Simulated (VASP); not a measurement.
All values below come from PBE GGA, VASP's PBE PAW potentials (set 64) (plane waves; VASP 6.6.1).

Input for VASP

### KPOINTS
```
k-points along high-symmetry lines
8
Line-mode
Reciprocal
  0.000000   0.000000   0.000000 ! GAMMA
 -0.500000   0.500000   0.000000 ! Y

 -0.500000   0.500000   0.000000 ! Y
 -0.337048   0.662952   0.000000 ! C_0

  0.337048   0.337048   0.000000 ! SIGMA_0
  0.000000   0.000000   0.000000 ! GAMMA

  0.000000   0.000000   0.000000 ! GAMMA
  0.000000   0.000000   0.500000 ! Z

  0.000000   0.000000   0.500000 ! Z
  0.337048   0.337048   0.500000 ! A_0

 -0.337048   0.662952   0.500000 ! E_0
 -0.500000   0.500000   0.500000 ! T

 -0.500000   0.500000   0.500000 ! T
 -0.500000   0.500000   0.000000 ! Y

  0.000000   0.000000   0.000000 ! GAMMA
 -0.000000   0.500000   0.000000 ! S

 -0.000000   0.500000   0.000000 ! S
 -0.000000   0.500000   0.500000 ! R

 -0.000000   0.500000   0.500000 ! R
  0.000000   0.000000   0.500000 ! Z

  0.000000   0.000000   0.500000 ! Z
 -0.500000   0.500000   0.500000 ! T
```

**INCAR**
```
! general
SYSTEM  = Ga
PREC    = Accurate
ENCUT   = 400
LREAL   = .False.
LASPH   = .True.
ICHARG  = 11

! electronic loop
EDIFF   = 1E-7
NELM    = 100
ALGO    = Normal
LMAXMIX = 4

! smearing
ISMEAR  = 0
SIGMA   = 0.05

! functional
GGA     = PE

! output
LWAVE   = .False.
LCHARG  = .False.
LORBIT  = 11
```

**POSCAR**
```
Ga
1.0
  2.2528031802  -3.8735434788   0.0000000000
  2.2528031802   3.8735434788   0.0000000000
  0.0000000000   0.0000000000   4.6169923865
Ga
4
Cartesian
  2.2528031802   2.6673077213   4.2393212407
  2.2528031802   1.2062357575   1.9308250475
  2.2528031802  -1.2062357575   2.6861673390
  2.2528031802  -2.6673077213   0.3776711458
```

POTCAR, in this order: Ga_d (PBE.64 set). Program: vasp_std. Read from the step before: CHGCAR.

What VASP printed:

OSZICAR:
```
       N       E                     dE             d eps       ncg     rms          rms(c)
DAV:   1     0.328041752957E+03    0.32804E+03   -0.23047E+04  5501   0.273E+03
DAV:   2     0.273062193762E+02   -0.30074E+03   -0.29595E+03  5722   0.511E+02
DAV:   3    -0.872054570922E+01   -0.36027E+02   -0.35536E+02  6212   0.141E+02
DAV:   4    -0.970531336125E+01   -0.98477E+00   -0.97396E+00  6072   0.274E+01
DAV:   5    -0.972734459542E+01   -0.22031E-01   -0.22016E-01  6653   0.404E+00
DAV:   6    -0.972862890580E+01   -0.12843E-02   -0.12843E-02  8029   0.871E-01
DAV:   7    -0.972863960286E+01   -0.10697E-04   -0.10697E-04  6755   0.830E-02
DAV:   8    -0.972863996960E+01   -0.36675E-06   -0.36651E-06  7901   0.151E-02
DAV:   9    -0.972863997333E+01   -0.37253E-08   -0.36700E-08  4418   0.155E-03
   1 F= -.97286400E+01 E0= -.97274083E+01  d E =-.246332E-02
```

File OUTCAR:
```
 val. band max:        4.6398948401   @ k =   0.2407   0.2407   0.0000

 cond. band min:       4.7020764073   @ k =   0.1926   0.1926   0.0000



 k-point     1 :       0.0000    0.0000    0.0000
  band No.  band energies     occupation
      1     -10.3239      2.00000
      2     -10.3103      2.00000
      3     -10.2746      2.00000
      4     -10.2636      2.00000
      5     -10.2592      2.00000
      6     -10.2279      2.00000
      7     -10.1731      2.00000
      8     -10.1265      2.00000
      9     -10.0923      2.00000
     10     -10.0790      2.00000
     11     -10.0777      2.00000
     12     -10.0723      2.00000
     13     -10.0536      2.00000
     14     -10.0287      2.00000
     15      -9.9997      2.00000
     16      -9.9508      2.00000
     17      -9.9061      2.00000
     18      -9.9031      2.00000
     19      -9.8699      2.00000
     20      -9.8037      2.00000
     21      -6.0502      2.00000
     22       0.4604      2.00000
     23       0.9971      2.00000
     24       3.1955      2.00000
     25       3.2313      2.00000
     26       4.0666      2.00000
     27       5.6485      0.00000
     28       5.8034      0.00000
     29       5.9946      0.00000
     30       9.7661      0.00000
     31       9.9859      0.00000

 k-point     2 :      -0.0714    0.0714    0.0000
  band No.  band energies     occupation
      1     -10.3265      2.00000
      2     -10.3083      2.00000
      3     -10.2719      2.00000
      4     -10.2691      2.00000
      5     -10.2579      2.00000
      6     -10.2298      2.00000
      7     -10.1775      2.00000
      8     -10.1294      2.00000
      9     -10.1066      2.00000
     10     -10.0990      2.00000
     11     -10.0548      2.00000
     12     -10.0506      2.00000
     13     -10.0495      2.00000
     14     -10.0297      2.00000
     15      -9.9935      2.00000
     16      -9.9545      2.00000
     17      -9.9062      2.00000
     18      -9.9041      2.00000
...
```

The density is held fixed in this step, so its total energy and stress have no physical meaning.

The crystal is Ga in the alpha structure, a metal. The "val. band max" and "cond. band min" that VASP prints are only the highest filled and lowest empty levels among the sampled points of the path, so the space between them is no band gap. It was relaxed first.
